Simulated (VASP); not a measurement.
Level of theory: PBEsol GGA, VASP's PBE PAW potentials (set 64) (plane waves; VASP).

Input for VASP

**KPOINTS**
```
Automatic mesh
0
Gamma
13 13 7
0 0 0
```

INCAR:
```
# general
SYSTEM  = Y
PREC    = Accurate
ENCUT   = 500
LREAL   = .False.
LASPH   = .True.

# electronic loop
EDIFF   = 1E-6
NELM    = 100
ALGO    = Normal
LMAXMIX = 4

# smearing
ISMEAR  = 1
SIGMA   = 0.1

# functional
GGA     = PS

# ions
IBRION  = 2
NSW     = 40
ISIF    = 3
EDIFFG  = -0.02
PSTRESS = 200

# output
LWAVE   = .False.
LCHARG  = .False.
```

**POSCAR**
```
Y
1
    1.6110011532    -2.7903363895     0.0000000000
    1.6110011532     2.7903363895    -0.0000000000
    0.0000000000     0.0000000000     5.1031792449
Y
2
Direct
  0.3333330000   0.6666670000   0.2500000000
  0.6666670000   0.3333330000   0.7500000000
```

POTCAR, in this order: Y_sv (PBE.64 set). Program: vasp_std.

What VASP printed:

File OSZICAR:
```
       N       E                     dE             d eps       ncg     rms          rms(c)
DAV:   1     0.881690367602E+02    0.88169E+02   -0.11780E+04  2520   0.142E+03
DAV:   2    -0.593227755935E+01   -0.94101E+02   -0.93183E+02  3195   0.289E+02
DAV:   3    -0.128399606198E+02   -0.69077E+01   -0.68108E+01  4482   0.480E+01
DAV:   4    -0.129737800488E+02   -0.13382E+00   -0.13379E+00  2764   0.729E+00
DAV:   5    -0.129768254378E+02   -0.30454E-02   -0.30454E-02  3434   0.803E-01    0.400E+01
DAV:   6    -0.127753758430E+02    0.20145E+00   -0.37145E-01  2597   0.473E+00    0.246E+01
DAV:   7    -0.128097729215E+02   -0.34397E-01   -0.78345E-01  3793   0.589E+00    0.217E+00
DAV:   8    -0.127988731944E+02    0.10900E-01   -0.13509E-01  2944   0.250E+00    0.698E-01
DAV:   9    -0.127995627189E+02   -0.68952E-03   -0.72147E-03  3077   0.704E-01    0.361E-01
DAV:  10    -0.127994481947E+02    0.11452E-03   -0.50477E-04  3655   0.160E-01    0.337E-02
DAV:  11    -0.127994495038E+02   -0.13091E-05   -0.28999E-05  3143   0.389E-02    0.170E-02
DAV:  12    -0.127994487587E+02    0.74509E-06   -0.23329E-06  2191   0.157E-02
   1 F= -.70722448E+01 E0= -.70728434E+01  d E =-.707224E+01
       N       E                     dE             d eps       ncg     rms          rms(c)
DAV:   1    -0.127906868247E+02    0.87627E-02   -0.25397E-02  3031   0.126E+00    0.211E-01
DAV:   2    -0.127900502101E+02    0.63661E-03   -0.15160E-03  2956   0.296E-01    0.886E-02
DAV:   3    -0.127898838504E+02    0.16636E-03   -0.11228E-03  4040   0.202E-01    0.611E-02
DAV:   4    -0.127899036466E+02   -0.19796E-04   -0.38193E-05  2716   0.496E-02    0.332E-02
DAV:   5    -0.127899251902E+02   -0.21544E-04   -0.51680E-05  3913   0.359E-02    0.104E-02
DAV:   6    -0.127899259335E+02   -0.74329E-06   -0.12963E-06  1763   0.974E-03
   2 F= -.70723141E+01 E0= -.70727977E+01  d E =-.692723E-04
       N       E                     dE             d eps       ncg     rms          rms(c)
DAV:   1    -0.127901722234E+02   -0.24703E-03   -0.16445E-05  3165   0.315E-02    0.529E-03
DAV:   2    -0.127901718191E+02    0.40433E-06   -0.87984E-07  1316   0.768E-03
   3 F= -.70723144E+01 E0= -.70728010E+01  d E =-.695605E-04
       N       E                     dE             d eps       ncg     rms          rms(c)
DAV:   1    -0.127963630568E+02   -0.61908E-02   -0.18860E-02  2520   0.112E+00    0.135E-01
DAV:   2    -0.127960659153E+02    0.29714E-03   -0.98005E-04  2737   0.225E-01    0.786E-02
DAV:   3    -0.127959452061E+02    0.12071E-03   -0.52686E-04  3618   0.154E-01    0.531E-02
DAV:   4    -0.127959539558E+02   -0.87497E-05   -0.32977E-05  2901   0.385E-02    0.263E-02
DAV:   5    -0.127959557625E+02   -0.18066E-05   -0.24599E-05  3875   0.274E-02    0.582E-03
DAV:   6    -0.127959555867E+02    0.17573E-06   -0.87901E-07  1494   0.816E-03
   4 F= -.70723374E+01 E0= -.70727336E+01  d E =-.229500E-04
```

### OUTCAR
```
------------------------ aborting loop because EDIFF is reached ----------------------------------------
  FORCE on cell =-STRESS in cart. coord.  units (eV):
  Direction    XX          YY          ZZ          XY          YZ          ZX
  --------------------------------------------------------------------------------------
  Total        5.7148158      5.7148198      5.7074532      0.0000000      0.0000000      0.0000000
  in kB      199.6924189    199.6925575    199.4351459      0.0000000      0.0000000      0.0000000
  external PRESSURE =      -0.3932926 kB  Pullay stress =     200.0000000 kB
  volume of cell :       45.85
      direct lattice vectors                 reciprocal lattice vectors
     1.608685875 -2.786326636 -0.000000000     0.310812700 -0.179447734  0.000000000
     1.608685875  2.786326636 -0.000000000     0.310812700  0.179447734  0.000000000
    -0.000000000  0.000000000  5.114674192     0.000000000 -0.000000000  0.195515875
 POSITION                                       TOTAL-FORCE (eV/Angst)
 -----------------------------------------------------------------------------------
      1.60869      0.92878      1.27867        -0.000000     -0.000000      0.000000
      1.60869     -0.92878      3.83601         0.000000      0.000000     -0.000000
 -----------------------------------------------------------------------------------
    total drift:                                0.000000      0.000458     -0.000010
  FREE ENERGIE OF THE ION-ELECTRON SYSTEM (eV)
  ---------------------------------------------------
  free  energy   TOTEN  =       -12.7959555867 eV

  energy  without entropy=      -12.7971444251  energy(sigma->0) =      -12.79635187
  enthalpy is  TOTEN    =        -7.0723373587 eV   P V=        5.7236182280

 reached required accuracy - stopping structural energy minimisation
```
(Selected blocks of OUTCAR.)

### CONTCAR
```
Y
   1.00000000000000
     1.6086858748335104   -2.7863266358370118   -0.0000000000000000
     1.6086858748335104    2.7863266358370118   -0.0000000000000000
    -0.0000000000000000    0.0000000000000000    5.1146741919891570
  Y
     2
Direct
     0.3333330000000032    0.6666669999999968    0.2500000000000000
     0.6666669999999968    0.3333330000000032    0.7500000000000000
```

File OUTCAR:
```
 val. band max:        4.8347719964   @ k =   0.2308   0.0000   0.1429

 cond. band min:       4.8599585114   @ k =   0.4615   0.0769   0.4286


 Fermi energy:         4.8392417376

 k-point     1 :       0.0000    0.0000    0.0000
  band No.  band energies     occupation
      1     -37.1123      2.00000
      2     -36.8065      2.00000
      3     -18.0342      2.00000
      4     -16.5673      2.00000
      5     -16.5673      2.00000
      6     -16.3303      2.00000
      7     -16.3303      2.00000
      8     -16.2674      2.00000
      9      -0.2073      2.00000
     10       2.3378      2.00000
     11       6.8377     -0.00000
     12       6.8377     -0.00000
     13       7.1366      0.00000
     14       7.2919      0.00000
     15       7.7480      0.00000

 k-point     2 :       0.0769   -0.0000    0.0000
  band No.  band energies     occupation
      1     -37.0992      2.00000
      2     -36.8010      2.00000
      3     -18.0031      2.00000
      4     -16.6417      2.00000
      5     -16.5912      2.00000
      6     -16.4078      2.00000
      7     -16.3385      2.00000
      8     -16.2808      2.00000
      9      -0.0087      2.00000
     10       2.5215      2.00000
     11       6.3437     -0.00000
     12       6.9191      0.00000
     13       7.0190      0.00000
     14       7.4747      0.00000
     15       7.5677      0.00000

 k-point     3 :       0.1538    0.0000    0.0000
  band No.  band energies     occupation
      1     -37.0619      2.00000
      2     -36.7862      2.00000
      3     -17.9130      2.00000
      4     -16.8462      2.00000
      5     -16.6546      2.00000
      6     -16.6138      2.00000
      7     -16.3635      2.00000
      8     -16.3215      2.00000
      9       0.5434      2.00000
     10       2.9939      2.00000
     11       5.6640     -0.00000
     12       6.0346     -0.00000
     13       7.0582      0.00000
     14       7.5538      0.00000
     15       7.8545      0.00000
...
```

The material is elemental Y in the hcp structure, its form at ambient pressure. This run relaxes it under an external pressure of 20 GPa, where real yttrium takes another close-packed stacking, so the hcp cell here is a hypothetical one. It is a metal: the "val. band max" and "cond. band min" lines only give the mesh levels next to the Fermi energy, not a gap. Symmetry was kept, so distortions that lower it aren't found.
